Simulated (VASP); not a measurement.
# Ta3SbOs (Pm-3m) in VASP: reference runs

Reference runs on Ta3SbOs: the cell as given.

Program: VASP 6.6.1. These are calculated values, not measurements. Logs are shortened: lines on timing, memory, paths and dates and some standing lists are left out, and cuts for length are marked.

### 1 Starting point

It takes space group Pm-3m (No. 221, cubic). The conventional cell has a = 4.274 Å, b = 4.274 Å, c = 4.274 Å, α = 90.00°, β = 90.00°, γ = 90.00°. Around Ta (site symmetry 4/mmm) lie 2 Os at 2.14 Å. Sb (site symmetry m-3m) has 12 Ta at 3.02 Å as nearest neighbours. Os (site symmetry m-3m) has 6 Ta at 2.14 Å as nearest neighbours.

The cell was built by a generator and needn't be a form met in nature.

### 2 Single point, PBE

The input, INCAR:

```
ALGO     = Normal         # electronic algorithm
EDIFF    = 1E-7           # SCF threshold, eV
ENCUT    = 520            # plane-wave cutoff, eV
GGA      = PE             # functional
ISIF     = 2              # what is computed and relaxed
ISMEAR   = -1             # smearing method
LASPH    = T              # aspherical terms in the spheres
LCHARG   = F              # write CHGCAR
LREAL    = F              # projectors in reciprocal space
LWAVE    = F              # write WAVECAR
NBANDS   = 31             # bands
NELM     = 100            # most SCF steps
PREC     = Accurate       # precision mode
SIGMA    = 0.05           # smearing width, eV
```

The input, KPOINTS:

```
k-points
0
Gamma
  6 6 6
```

The input, POSCAR:

```
Ta3SbOs
1.0
    4.2735800500      0.0000000000      0.0000000000
    0.0000000000      4.2735800500      0.0000000000
    0.0000000000      0.0000000000      4.2735800500
Ta Sb Os
3 1 1
Direct
    0.5000000000      0.0000000000      0.0000000000
    0.0000000000      0.5000000000      0.0000000000
    0.0000000000      0.0000000000      0.5000000000
    0.5000000000      0.5000000000      0.5000000000
    0.0000000000      0.0000000000      0.0000000000
```

Potentials or basis: VASP PAW PBE potentials, release 64 (Ta_pv, Sb, Os).

The run is started by

```console
> cat potpaw_PBE.64/Ta_pv/POTCAR potpaw_PBE.64/Sb/POTCAR potpaw_PBE.64/Os/POTCAR > POTCAR
> mpirun -np 1 vasp_std > vasp.out
```

OUTCAR:

```text
EDIFF = 1E-7
   ENCUT = 520
   GGA = PE
   ISIF = 2
   ISMEAR = -1
   LASPH = T
   LREAL = F
   NELM = 100
   PREC = Accurate

 ion  position               nearest neighbor table
   1  0.500  0.000  0.000-   5 2.14   5 2.14   4 3.02   2 3.02   3 3.02   4 3.02   2 3.02   4 3.02
                             4 3.02   2 3.02   3 3.02   3 3.02   3 3.02   2 3.02
   2  0.000  0.500  0.000-   5 2.14   5 2.14   4 3.02   1 3.02   3 3.02   4 3.02   1 3.02   3 3.02
                             3 3.02   3 3.02   1 3.02   4 3.02   4 3.02   1 3.02
   3  0.000  0.000  0.500-   5 2.14   5 2.14   4 3.02   1 3.02   1 3.02   2 3.02   2 3.02   2 3.02
                             4 3.02   2 3.02   1 3.02   4 3.02   1 3.02   4 3.02
   4  0.500  0.500  0.500-   1 3.02   2 3.02   3 3.02   1 3.02   2 3.02   1 3.02   3 3.02   1 3.02
                             2 3.02   3 3.02   2 3.02   3 3.02
   5  0.000  0.000  0.000-   1 2.14   2 2.14   3 2.14   3 2.14   2 2.14   1 2.14

  LATTYP: Found a simple cubic cell.
 ALAT       =     4.2735800500

  Lattice vectors:

 A1 = (   4.2735800500,   0.0000000000,   0.0000000000)
 A2 = (   0.0000000000,   4.2735800500,   0.0000000000)
 A3 = (   0.0000000000,   0.0000000000,   4.2735800500)

Analysis of symmetry for initial positions (statically):
=====================================================================
 Subroutine PRICEL returns:
 Original cell was already a primitive cell.

 Routine SETGRP: Setting up the symmetry group for a
 simple cubic supercell.

 Subroutine GETGRP returns: Found 48 space group operations
 (whereof 48 operations were pure point group operations)
 out of a pool of 48 trial point group operations.

The static configuration has the point symmetry O_h .

Analysis of symmetry for dynamics (positions and initial velocities):
=====================================================================
 Subroutine PRICEL returns:
 Original cell was already a primitive cell.

 Routine SETGRP: Setting up the symmetry group for a
 simple cubic supercell.

 Subroutine GETGRP returns: Found 48 space group operations
 (whereof 48 operations were pure point group operations)
 out of a pool of 48 trial point group operations.

The dynamic configuration has the point symmetry O_h .

 Subroutine INISYM returns: Found 48 space group operations
 (whereof 48 operations are pure point group operations),
 and found     1 'primitive' translations

----------------------------------------------------------------------------------------

[... 96 lines left out ...]
   NSW    =      0    number of steps for IOM
   IBRION =     -1    ionic relax: 0-MD 1-quasi-New 2-CG
   NFREE  =      0    steps in history (QN), initial steepest desc. (CG)
   ISIF   =      2    stress and relaxation
   ISYM   =      2    0-nonsym 1-usesym 2-fastsym
   POTIM  = 0.5000    time-step for ionic-motion
   TEBEG  =    0.0;   TEEND  =   0.0 temperature during run
   PSTRESS=    0.0 pullay stress
   NELECT =      46.0000    total number of electrons
   NUPDOWN=      -1.0000    fix difference up-down
   EMIN   =  10.00;   EMAX   =-10.00  energy-range for DOS
   EFERMI =   0.00;   METHOD = LEGACY
   ISMEAR =    -1;   SIGMA  =   0.05  broadening in eV -4-tet -1-fermi 0-gaus
   EFERMI_NEDOS =   21; number of points for ismear=-14 and -15
   IALGO  =     38    algorithm
   IMIX   =      4    mixing-type and parameters
     AMIX     =   0.40;   BMIX     =  1.00
     AMIX_MAG =   1.60;   BMIX_MAG =  1.00
  volume/ion in A,a.u.               =      15.61       105.34
  Fermi-wavevector in a.u.,A,eV,Ry     =   1.372573  2.593788 25.632804  1.883958
  Thomas-Fermi vector in A             =   2.498168
   LORBIT       =      0    0 simple, 1 ext, 2 COOP (PROOUT), +10 PAW based schemes
   GGA     = PE    functional components
   LHFCALC =     F    Hartree Fock is set to
   AEXX    =    0.0000 exact exchange contribution
   IVDW    =     0    specifies the selected vdW correction
   LEPSILON=     F    determine dielectric tensor
   LRPA    =     F    only Hartree local field effects (RPA)
 non-spin polarized calculation
  energy-cutoff  :      520.00
  volume of cell :       78.05
 maximum number of plane-waves:      2176
 NGX is ok and might be reduce to    32
   NGX = 15   NGY = 15   NGZ = 15

 number of electron      45.9999988 magnetization

 Free energy of the ion-electron system (eV)
  ---------------------------------------------------
  ext. energy  EPLUGINS =         0.00000000
  ---------------------------------------------------
  free energy    TOTEN  =       -35.33752388 eV

  energy without entropy =      -35.30183612  energy(sigma->0) =      -35.31968000

 E-fermi :  10.1244     XC(G=0): -13.0431

 val. band max:       10.1021891442   @ k =   0.5000   0.0000   0.0000
 cond. band min:      10.1710912617   @ k =   0.1667   0.1667   0.1667
 fundamental gap:      0.0689021175
 Fermi energy:        10.1243987577

 k-point     1 :       0.0000    0.0000    0.0000
  band No.  band energies     occupation
      1     -25.1797      2.00000
      2     -25.1797      2.00000
      3     -25.1797      2.00000
      4     -24.6230      2.00000
      5     -24.6230      2.00000
      6     -24.6230      2.00000
[... 669 lines left out ...]
     30      11.7770      0.00000
     31      11.7770      0.00000

------------------------ aborting loop because EDIFF is reached ----------------------------------------

  FORCE on cell =-STRESS in cart. coord.  units (eV):
  Direction    XX          YY          ZZ          XY          YZ          ZX
  --------------------------------------------------------------------------------------
  -------------------------------------------------------------------------------------
  Total       59.7435642     59.7435642     59.7435642     -0.0000000      0.0000000      0.0000000
  in kB     1226.3831672   1226.3831672   1226.3831672     -0.0000000      0.0000000      0.0000000
  external PRESSURE =    1226.3831672 kB  Pullay stress =       0.0000000 kB

 VOLUME and BASIS-vectors are now :
 -----------------------------------------------------------------------------
  energy-cutoff  :      520.00
  volume of cell :       78.05
      direct lattice vectors                 reciprocal lattice vectors
     4.273580050  0.000000000  0.000000000     0.233995851  0.000000000  0.000000000
     0.000000000  4.273580050  0.000000000     0.000000000  0.233995851  0.000000000
     0.000000000  0.000000000  4.273580050     0.000000000  0.000000000  0.233995851

 POSITION                                       TOTAL-FORCE (eV/Angst)
 -----------------------------------------------------------------------------------
      2.13679      0.00000      0.00000         0.000000      0.000000      0.000000
      0.00000      2.13679      0.00000         0.000000      0.000000      0.000000
      0.00000      0.00000      2.13679         0.000000      0.000000      0.000000
      2.13679      2.13679      2.13679         0.000000      0.000000      0.000000
      0.00000      0.00000      0.00000         0.000000      0.000000      0.000000
 -----------------------------------------------------------------------------------
    total drift:                                0.000000      0.000000     -0.000000

  FREE ENERGIE OF THE ION-ELECTRON SYSTEM (eV)
  ---------------------------------------------------
  free  energy   TOTEN  =       -35.3375238824 eV

  energy  without entropy=      -35.3018361198  energy(sigma->0) =      -35.31968000
```

stdout:

```text
POSCAR found type information on POSCAR TaSbOs
 POSCAR found :  3 types and       5 ions
 scaLAPACK will be used
 LDA part: xc-table for (Slater+PW92), standard interpolation
 POSCAR, INCAR and KPOINTS ok, starting setup
 FFT: planning ... GRIDC
 FFT: planning ... GRID_SOFT
 FFT: planning ... GRID
 WAVECAR not read
 entering main loop
```

It took 22 s on 1 thread of AMD EPYC 9R45 (Zen 5), shared host; peak memory 0.17 GiB.

Results:

* Free energy: -35.3375 eV
* Pressure: 122.6 GPa
* Band gap on the k mesh: none (metal or under the smearing width)

Levels at points of the mesh, in eV from the Fermi level:
| k point | band 19 | band 20 | band 21 | band 22 | band 23 | band 24 | band 25 | band 26 | band 27 | band 28 |
| --- | --- | --- | --- | --- | --- | --- | --- | --- | --- | --- |
| (0.00, 0.00, 0.00) | -2.79 | -2.79 | -2.79 | 0.11 | 0.11 | 0.11 | 0.99 | 4.33 | 4.33 | 4.33 |
| (0.50, 0.00, 0.00) | -2.32 | -2.31 | -1.98 | -1.98 | -0.75 | -0.02 | 0.62 | 0.79 | 1.10 | 3.72 |
| (0.50, 0.50, 0.00) | -2.86 | -2.66 | -2.66 | -2.02 | 0.48 | 0.66 | 0.66 | 0.89 | 1.08 | 1.89 |
| (0.50, 0.50, 0.50) | -2.82 | -1.69 | -1.69 | -1.67 | -1.67 | -1.67 | -0.54 | 0.58 | 0.58 | 0.58 |

Caveat: the pressure on the cell as given is tens of GPa. The run has no spin-orbit coupling, so splittings on Os, Sb, Ta are missing.
